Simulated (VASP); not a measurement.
Method: PBEsol GGA, VASP's PBE PAW potentials (set 64) (plane waves; VASP).

Input for VASP

File POSCAR:
```
ScBRh3
1
    4.0147370000     0.0000000000     0.0000000000
    0.0000000000     4.0147370000     0.0000000000
    0.0000000000     0.0000000000     4.0147370000
Sc B Rh
1 1 3
Direct
  0.0000000000   0.0000000000   0.0000000000
  0.5000000000   0.5000000000   0.5000000000
  0.0000000000   0.5000000000   0.5000000000
  0.5000000000   0.0000000000   0.5000000000
  0.5000000000   0.5000000000   0.0000000000
```

**INCAR**
```
# general
SYSTEM =ScBRh3
PREC   =Accurate
ENCUT  =400
LREAL  =.False.
LASPH  =.True.

# electronic loop
EDIFF  =1E-6   # SCF stop (eV)
NELM   =100
ALGO   =Normal
LMAXMIX=4   # l cut-off of mixed one-centre charges

# smearing
ISMEAR =0   # Gaussian
SIGMA  =0.1

# functional
GGA    =PS   # PBEsol

# ions
ISIF   =2   # forces and stress, cell fixed

# output
LWAVE  =.False.
LCHARG =.False.
```

File KPOINTS:
```
Automatic mesh
0
Gamma
8 8 8
0 0 0
```

POTCAR, in this order: Sc_sv B Rh_pv (PBE.64 set). Program: vasp_std.

Output

File OUTCAR:
```
 ion  position               nearest neighbor table
   1  0.000  0.000  0.000-   3 2.84   4 2.84   5 2.84   3 2.84   4 2.84   3 2.84   5 2.84   3 2.84
                             4 2.84   5 2.84   4 2.84   5 2.84
   2  0.500  0.500  0.500-   3 2.01   4 2.01   5 2.01   5 2.01   4 2.01   3 2.01
   3  0.000  0.500  0.500-   2 2.01   2 2.01   4 2.84   5 2.84   1 2.84   5 2.84   1 2.84   4 2.84
                             1 2.84   1 2.84   4 2.84   5 2.84   5 2.84   4 2.84
   4  0.500  0.000  0.500-   2 2.01   2 2.01   3 2.84   5 2.84   1 2.84   5 2.84   1 2.84   3 2.84
                             5 2.84   5 2.84   1 2.84   3 2.84   1 2.84   3 2.84
   5  0.500  0.500  0.000-   2 2.01   2 2.01   3 2.84   4 2.84   1 2.84   3 2.84   4 2.84   1 2.84
                             4 2.84   4 2.84   1 2.84   3 2.84   3 2.84   1 2.84
  LATTYP: Found a simple cubic cell.
 ALAT       =     4.0147370000
 Subroutine PRICEL returns:
 Original cell was already a primitive cell.
 Subroutine GETGRP returns: Found 48 space group operations
The static configuration has the point symmetry O_h .
The dynamic configuration has the point symmetry O_h .
 Subroutine INISYM returns: Found 48 space group operations
 Subroutine IBZKPT returns following result:
 Found     35 irreducible k-points:

 Following reciprocal coordinates:
            Coordinates               Weight
  0.000000  0.000000  0.000000      1.000000
  0.125000  0.000000  0.000000      6.000000
  0.250000  0.000000  0.000000      6.000000
  0.375000  0.000000  0.000000      6.000000
  0.500000  0.000000  0.000000      3.000000
  0.125000  0.125000  0.000000     12.000000
  0.250000  0.125000  0.000000     24.000000
  0.375000  0.125000  0.000000     24.000000
  0.500000  0.125000  0.000000     12.000000
  0.250000  0.250000  0.000000     12.000000
  0.375000  0.250000  0.000000     24.000000
  0.500000  0.250000  0.000000     12.000000
  0.375000  0.375000  0.000000     12.000000
  0.500000  0.375000  0.000000     12.000000
  0.500000  0.500000  0.000000      3.000000
  0.125000  0.125000  0.125000      8.000000
  0.250000  0.125000  0.125000     24.000000
...
```

OSZICAR:
```
       N       E                     dE             d eps       ncg     rms          rms(c)
DAV:   1     0.695332183846E+03    0.69533E+03   -0.28593E+04  2650   0.159E+03
DAV:   2     0.135400552133E+02   -0.68179E+03   -0.67223E+03  2450   0.572E+02
DAV:   3    -0.434678542905E+02   -0.57008E+02   -0.54398E+02  3666   0.140E+02
DAV:   4    -0.463091016481E+02   -0.28412E+01   -0.27895E+01  3716   0.373E+01
DAV:   5    -0.463509052790E+02   -0.41804E-01   -0.41713E-01  3288   0.329E+00    0.276E+01
DAV:   6    -0.419919780130E+02    0.43589E+01   -0.17072E+01  3181   0.293E+01    0.578E+00
DAV:   7    -0.418588633106E+02    0.13311E+00   -0.23323E+00  3715   0.113E+01    0.421E+00
DAV:   8    -0.417758378289E+02    0.83025E-01   -0.32982E-01  3697   0.416E+00    0.230E+00
DAV:   9    -0.417565954182E+02    0.19242E-01   -0.74403E-02  3268   0.158E+00    0.363E-01
DAV:  10    -0.417549021294E+02    0.16933E-02   -0.16516E-02  3170   0.803E-01    0.263E-01
DAV:  11    -0.417546085396E+02    0.29359E-03   -0.96680E-04  3202   0.228E-01    0.254E-02
DAV:  12    -0.417546078425E+02    0.69708E-06   -0.13180E-04  3294   0.634E-02    0.154E-02
DAV:  13    -0.417546072433E+02    0.59919E-06   -0.65132E-06  2757   0.171E-02
   1 F= -.41754607E+02 E0= -.41746325E+02  d E =-.165644E-01
```

OUTCAR:
```
------------------------ aborting loop because EDIFF is reached ----------------------------------------
  FORCE on cell =-STRESS in cart. coord.  units (eV):
  Direction    XX          YY          ZZ          XY          YZ          ZX
  --------------------------------------------------------------------------------------
  Total        3.8131863      3.8131863      3.8131863      0.0000000      0.0000000     -0.0000000
  in kB       94.4120223     94.4120223     94.4120223      0.0000000      0.0000000     -0.0000000
  external PRESSURE =      94.4120223 kB  Pullay stress =       0.0000000 kB
  volume of cell :       64.71
      direct lattice vectors                 reciprocal lattice vectors
     4.014737000  0.000000000  0.000000000     0.249082318  0.000000000  0.000000000
     0.000000000  4.014737000  0.000000000     0.000000000  0.249082318  0.000000000
     0.000000000  0.000000000  4.014737000     0.000000000  0.000000000  0.249082318
  FREE ENERGIE OF THE ION-ELECTRON SYSTEM (eV)
  ---------------------------------------------------
  free  energy   TOTEN  =       -41.7546072433 eV

  energy  without entropy=      -41.7380428326  energy(sigma->0) =      -41.74632504
```
(Selected blocks of OUTCAR.)

At this cut-off the stress carries a Pulay error, which pulls relaxed volumes low.

The structure comes from a computed database's ScBRh3 entry; how it stands against other phases isn't given here. The cell was not relaxed at this level, and its volume differs by -5.9 % from the start's. The electron count is odd and the run is not spin-polarised, which forces a metal.
